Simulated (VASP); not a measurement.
Given:

```
Be2C
1.0
    0.00000     2.17616     2.17616
    2.17616     0.00000     2.17616
    2.17616     2.17616     0.00000
Be C
2 1
Direct
  0.25000   0.25000   0.25000
  0.75000   0.75000   0.75000
  0.00000   0.00000   0.00000
```

The numbers are results of MS2 meta-GGA, VASP's PBE PAW potentials (set 64) (plane waves; VASP), not measurements. Settings: 520 eV cut-off, 9×9×9 Γ-centred mesh, Gaussian smearing of 0.050 eV, potentials Be C.

Problem. Give the stress tensor in GPa (positive for a compressed cell).

Solution. 
```
-6.36   0.00   0.00
 0.00  -6.36   0.00
 0.00   0.00  -6.36
```
The pressure is its mean diagonal, -6.36 GPa.

The compound is Be2C in the antifluorite structure. This cell is one point of a volume scan, at 1.03 of the reference volume.
